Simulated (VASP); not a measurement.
# H3SeBr (Cm) in VASP: single point with PBE

Aim: the single point of H3SeBr with PBE.

Everything below comes from runs of VASP 6.6.1. Logs are shortened: lines on timing, memory, paths and dates and some standing lists are left out, and cuts for length are marked.

**1. The cell of the first run**

The structure is monoclinic, space group Cm (No. 8). Conventional cell: a = 8.496 Å, b = 5.486 Å, c = 5.078 Å, α = 90.00°, β = 119.22°, γ = 90.00°. Within 2.1 Å of H (site symmetry m) lie 1 Se at 1.55 Å. Within 2.1 Å of H (site symmetry 1) lie 1 Se at 1.55 Å. Br (site symmetry m) has 3 H at 2.19 to 2.20 Å within 2.9 Å. Within 2.1 Å of Se (site symmetry m) lie 3 H at 1.55 Å.

**2. Single point, PBE**

INCAR

```
PREC = Accurate ; ENCUT = 520
EDIFF = 1E-6 ; ISMEAR = 0
SIGMA = 0.01 ; LREAL = F
LASPH = T ; NELM = 100
ALGO = Normal ; ISIF = 2
LWAVE = F ; LCHARG = T
GGA = PE ; LELF = T
LVHAR = T ; NBANDS = 16
```

KPOINTS

```
regular mesh
0
Gamma
  6 6 6
```

POSCAR

```
H3SeBr
1.0
    4.2442999815     -2.7428435552     -0.1758815360
    4.2442999815      2.7428435552     -0.1758815360
   -2.2930631617      0.0000000000      4.5311132214
H Br Se
3 1 1
Direct
    0.7158821572      0.7158821572      0.6942318836
    0.7167000584      0.3089750989      0.2881971763
    0.3089750989      0.7167000584      0.2881971763
    1.0087121009      1.0087121009     -0.0033173451
    0.5083125846      0.5083125846      0.4952321089
```

Potentials or basis: VASP PAW PBE potentials, release 64 (H, Br, Se).

On the command line:

```sh
> cat potpaw_PBE.64/H/POTCAR potpaw_PBE.64/Br/POTCAR potpaw_PBE.64/Se/POTCAR > POTCAR
> mpirun -np 1 vasp_std > vasp.out
```

OUTCAR:

```text
PREC = Accurate
   ENCUT = 520
   EDIFF = 1E-6
   ISMEAR = 0
   LREAL = F
   LASPH = T
   NELM = 100
   ISIF = 2
   GGA = PE

 ion  position               nearest neighbor table
   1  0.716  0.716  0.694-   5 1.55
   2  0.717  0.309  0.288-   5 1.55
   3  0.309  0.717  0.288-   5 1.55
   4  0.009  0.009  0.997-
   5  0.508  0.508  0.495-   1 1.55   2 1.55   3 1.55

  LATTYP: Found a base centered monoclinic cell.
 ALAT       =     8.4958852741
 B/A-ratio  =     0.6456875221
 C/A-ratio  =     0.5977363540
 COS(beta)  =    -0.4880970006

  Lattice vectors:

 A1 = (   4.2442999815,  -2.7428435552,  -0.1758815360)
 A2 = (   4.2442999815,   2.7428435552,  -0.1758815360)
 A3 = (  -2.2930631617,   0.0000000000,   4.5311132214)

Analysis of symmetry for initial positions (statically):
=====================================================================
 Subroutine PRICEL returns:
 Original cell was already a primitive cell.

 Routine SETGRP: Setting up the symmetry group for a
 base centered monoclinic supercell.

 Subroutine GETGRP returns: Found  2 space group operations
 (whereof  2 operations were pure point group operations)
 out of a pool of  4 trial point group operations.

The static configuration has the point symmetry C_1h.

Analysis of symmetry for dynamics (positions and initial velocities):
=====================================================================
 Subroutine PRICEL returns:
 Original cell was already a primitive cell.

 Routine SETGRP: Setting up the symmetry group for a
 base centered monoclinic supercell.

 Subroutine GETGRP returns: Found  2 space group operations
 (whereof  2 operations were pure point group operations)
 out of a pool of  4 trial point group operations.

The dynamic configuration has the point symmetry C_1h.

 Subroutine INISYM returns: Found  2 space group operations
 (whereof  2 operations are pure point group operations),
 and found     1 'primitive' translations

----------------------------------------------------------------------------------------

                                     Primitive cell

[... 88 lines left out ...]
   ISTART =      0    job   : 0-new  1-cont  2-samecut
   ICHARG =      2    charge: 1-file 2-atom 10-const
   ISPIN  =      1    spin polarized calculation?
   LNONCOLLINEAR =      F non collinear calculations
   LSORBIT =      F    spin-orbit coupling
   LASPH  =      T    aspherical Exc in radial PAW
   ENCUT  =  520.0 eV  38.22 Ry    6.18 a.u.   9.40  9.40  9.44*2*pi/ulx,y,z
   NELM   =    100;   NELMIN=  2; NELMDL= -5     # of ELM steps
   EDIFF  = 0.1E-05   stopping-criterion for ELM
   LREAL  =      F    real-space projection
   EDIFFG = 0.1E-04   stopping-criterion for IOM
   NSW    =      0    number of steps for IOM
   IBRION =     -1    ionic relax: 0-MD 1-quasi-New 2-CG
   NFREE  =      0    steps in history (QN), initial steepest desc. (CG)
   ISIF   =      2    stress and relaxation
   ISYM   =      2    0-nonsym 1-usesym 2-fastsym
   POTIM  = 0.5000    time-step for ionic-motion
   TEBEG  =    0.0;   TEEND  =   0.0 temperature during run
   PSTRESS=    0.0 pullay stress
   NELECT =      16.0000    total number of electrons
   NUPDOWN=      -1.0000    fix difference up-down
   EMIN   =  10.00;   EMAX   =-10.00  energy-range for DOS
   EFERMI =   0.00;   METHOD = LEGACY
   ISMEAR =     0;   SIGMA  =   0.01  broadening in eV -4-tet -1-fermi 0-gaus
   EFERMI_NEDOS =   21; number of points for ismear=-14 and -15
   IALGO  =     38    algorithm
   IMIX   =      4    mixing-type and parameters
     AMIX     =   0.40;   BMIX     =  1.00
     AMIX_MAG =   1.60;   BMIX_MAG =  1.00
  volume/ion in A,a.u.               =      20.66       139.40
  Fermi-wavevector in a.u.,A,eV,Ry     =   0.879230  1.661503 10.517914  0.773045
  Thomas-Fermi vector in A             =   1.999425
   LORBIT       =      0    0 simple, 1 ext, 2 COOP (PROOUT), +10 PAW based schemes
   GGA     = PE    functional components
   LHFCALC =     F    Hartree Fock is set to
   AEXX    =    0.0000 exact exchange contribution
   IVDW    =     0    specifies the selected vdW correction
   LEPSILON=     F    determine dielectric tensor
   LRPA    =     F    only Hartree local field effects (RPA)
 non-spin polarized calculation
 Gauss-broadening in eV      SIGMA  =   0.01
  energy-cutoff  :      520.00
  volume of cell :      103.29
 maximum number of plane-waves:      2806
 NGX is ok and might be reduce to    40
   NGX = 19   NGY = 19   NGZ = 19

 number of electron      15.9999999 magnetization

 Free energy of the ion-electron system (eV)
  ---------------------------------------------------
  ext. energy  EPLUGINS =         0.00000000
  ---------------------------------------------------
  free energy    TOTEN  =       -15.90580555 eV

  energy without entropy =      -15.90580555  energy(sigma->0) =      -15.90580555

 E-fermi :  -1.5648     XC(G=0):  -6.8299

 val. band max:       -1.6071835850   @ k =   0.5000  -0.0000   0.5000
 cond. band min:       2.4994062213   @ k =   0.0000   0.0000   0.0000
 fundamental gap:      4.1065898063
 Fermi energy:        -1.5647968571

 k-point     1 :       0.0000    0.0000    0.0000
  band No.  band energies     occupation
      1     -15.3416      2.00000
      2     -13.9864      2.00000
      3      -6.5045      2.00000
      4      -6.4922      2.00000
      5      -4.6363      2.00000
      6      -1.9519      2.00000
[... 433 lines left out ...]
      3      -6.5515      2.00000
      4      -6.3396      2.00000
      5      -4.7899      2.00000
      6      -2.5160      2.00000
[... 8 lines left out ...]
     15       7.5104      0.00000
     16       9.5469      0.00000

 [... further k-points ...]
[... 5 lines left out ...]
  --------------------------------------------------------------------------------------
  -------------------------------------------------------------------------------------
  Total        0.0384213      0.0028299     -0.0021044      0.0000000      0.0000000     -0.0147137
  in kB        0.5959988      0.0438978     -0.0326433      0.0000000      0.0000000     -0.2282410
  external PRESSURE =       0.2024178 kB  Pullay stress =       0.0000000 kB

 VOLUME and BASIS-vectors are now :
 -----------------------------------------------------------------------------
  energy-cutoff  :      520.00
  volume of cell :      103.29
      direct lattice vectors                 reciprocal lattice vectors
     4.244299982 -2.742843555 -0.175881536     0.120328501 -0.182292570  0.060894716
     4.244299982  2.742843555 -0.175881536     0.120328501  0.182292570  0.060894716
    -2.293063162  0.000000000  4.531113221     0.009341440  0.000000000  0.225423745

 POSITION                                       TOTAL-FORCE (eV/Angst)
 -----------------------------------------------------------------------------------
      4.48492      0.00000      2.89382         0.028461     -0.000000      0.016498
      3.69242     -1.11833      1.12546         0.011534     -0.021904     -0.018893
      3.69242      1.11833      1.12546         0.011534      0.021904     -0.018893
     -2.21150      0.00000      4.51302        -0.000217     -0.000000     -0.000770
      3.17926      0.00000      2.06515        -0.051312     -0.000000      0.022060
 -----------------------------------------------------------------------------------
    total drift:                                0.000083     -0.000000     -0.000162

  FREE ENERGIE OF THE ION-ELECTRON SYSTEM (eV)
  ---------------------------------------------------
  free  energy   TOTEN  =       -15.9058055534 eV

  energy  without entropy=      -15.9058055534  energy(sigma->0) =      -15.90580555
```

OSZICAR:

```text
N       E                     dE             d eps       ncg     rms          rms(c)
DAV:   1     0.639752201678E+02    0.63975E+02   -0.58857E+03  2176   0.795E+02
DAV:   2    -0.102902457855E+02   -0.74265E+02   -0.67184E+02  3144   0.138E+02
DAV:   3    -0.162022815116E+02   -0.59120E+01   -0.58840E+01  2720   0.411E+01
DAV:   4    -0.162543772964E+02   -0.52096E-01   -0.52086E-01  2808   0.463E+00
DAV:   5    -0.162548348151E+02   -0.45752E-03   -0.45750E-03  2808   0.433E-01    0.687E+00
DAV:   6    -0.159409878168E+02    0.31385E+00   -0.23893E-01  2784   0.364E+00    0.385E+00
DAV:   7    -0.159042532542E+02    0.36735E-01   -0.21638E-01  2728   0.265E+00    0.102E+00
DAV:   8    -0.159048395223E+02   -0.58627E-03   -0.13948E-02  2808   0.104E+00    0.244E-01
DAV:   9    -0.159054443033E+02   -0.60478E-03   -0.37759E-03  2464   0.435E-01    0.727E-02
DAV:  10    -0.159056913252E+02   -0.24702E-03   -0.36633E-04  2464   0.124E-01    0.370E-02
DAV:  11    -0.159058002748E+02   -0.10895E-03   -0.78340E-05  2408   0.693E-02    0.117E-02
DAV:  12    -0.159058031968E+02   -0.29220E-05   -0.61693E-06  3056   0.219E-02    0.642E-03
DAV:  13    -0.159058053790E+02   -0.21822E-05   -0.32052E-06  2352   0.147E-02    0.172E-03
DAV:  14    -0.159058055534E+02   -0.17439E-06   -0.94788E-08  2136   0.212E-03
   1 F= -.15905806E+02 E0= -.15905806E+02  d E =-.917150E-12
```

Run time: 98 s. Hardware: 1 thread of Intel Xeon Platinum 8259CL at 2.50GHz (Skylake/Cascade Lake), shared host; peak memory 0.31 GiB.

What came out:

```yaml
Free_energy: -15.9058 eV
Pressure: 0.0 GPa
Largest_force: 0.056 eV/Å
Band_gap_on_the_k_mesh: 4.11 eV, indirect (least direct gap 4.42 eV)
```

Forces on the atoms (eV/Å):
```
H    0.028  0.000  0.016
H    0.012 -0.022 -0.019
H    0.012  0.022 -0.019
Br   0.000  0.000 -0.001
Se  -0.051  0.000  0.022
```

A k mesh can miss the band edges. A hybrid or GW would open this gap; PBE tends to underestimate it.
